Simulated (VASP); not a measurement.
These are PBE GGA, VASP's PBE PAW potentials (set 64) (plane waves; VASP) values and carry that method's errors.

Input for VASP

INCAR:
```
SYSTEM = Mg2Si
PREC = Accurate; ENCUT = 500; LREAL = .FALSE.
LASPH = .TRUE.
EDIFF = 1E-6; NELM = 100; ALGO = Normal
ISMEAR = 1; SIGMA = 0.1
GGA = PE
IBRION = 2; NSW = 40; ISIF = 3
EDIFFG = -0.02; PSTRESS = 300
LWAVE = .FALSE.; LCHARG = .FALSE.
```

**KPOINTS**
```
Automatic mesh
0
Gamma
9 9 9
0 0 0
```

### POSCAR
```
Mg2Si
1.0
  0.0000000000   2.8757997098   2.8757997098
  2.8757997098   0.0000000000   2.8757997098
  2.8757997098   2.8757997098   0.0000000000
Mg Si
2 1
Cart
  1.4378998549   1.4378998549   1.4378998549
  4.3136995647   4.3136995647   4.3136995647
  5.7515994196   2.8757997098   2.8757997098
```

POTCAR, in this order: Mg Si (PBE.64 set). Program: vasp_std.

Problem. What does the run give for the energy per atom (σ→0, without the pressure–volume term) and band gap (on the k-mesh)?

Solution. 
| Quantity | Value |
|---|---|
| energy per atom (σ→0) | -2.564 eV/atom |
| band gap (on the k-mesh) | none (metal, semimetal or under 0.01 eV) |

### OSZICAR
```
...
DAV:   6    -0.779198669050E+01    0.53169E+00   -0.10551E+00   592   0.473E+00    0.268E+00
DAV:   7    -0.769459161906E+01    0.97395E-01   -0.47157E-01   736   0.327E+00    0.118E+00
DAV:   8    -0.769329275425E+01    0.12989E-02   -0.12296E-02   656   0.768E-01    0.191E-01
DAV:   9    -0.769318378337E+01    0.10897E-03   -0.35903E-04   816   0.115E-01    0.145E-01
DAV:  10    -0.769320611422E+01   -0.22331E-04   -0.25081E-04   728   0.887E-02    0.120E-01
DAV:  11    -0.769319536150E+01    0.10753E-04   -0.28873E-05   680   0.279E-02    0.263E-02
DAV:  12    -0.769319524294E+01    0.11857E-06   -0.12806E-06   568   0.731E-03
   1 F= 0.12134996E+01 E0= 0.12135121E+01  d E =0.121350E+01
```

The compound is Mg2Si in the antifluorite structure. It was relaxed first under an external pressure of 30 GPa. Real Mg2Si changes to denser phases well below this pressure, so this is the antifluorite phase held beyond its stable range. F and E0 in the last line of OSZICAR include the pressure–volume term, which the energy in the table leaves out.
